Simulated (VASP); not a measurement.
A 63-atom supercell of BN (zinc blende) holds Si on the N site with a neighbouring B vacancy in charge state -1. It is relaxed twice with PBE, for total moments of 1 and 3 μB, and the energies are HSE06 single points at these geometries, with the moment held. Level of theory: HSE06 screened hybrid, VASP's PBE PAW potentials (set 64) (plane waves; VASP). Settings: PREC = Normal, LREAL = Auto, ISYM = 0, NELECT = 253.0, EDIFF = 1E-5, 400 eV cut-off, 1×1×1 Γ-centred mesh, Gaussian smearing of 0.050 eV, potentials B N Si.

The cell is charged, with a uniform compensating background. The supercell is sampled at Γ alone, which is coarse: total energies, pressure and levels can be off, energies of defects by several tenths of an eV.

Q: Which spin state lies lower, and by how much?

A: The state with 1 μB lies lower, by 1.72 eV.

The cell is a supercell with a defect, built from BN (zinc blende). The cell's shape comes from a PBE relaxation.
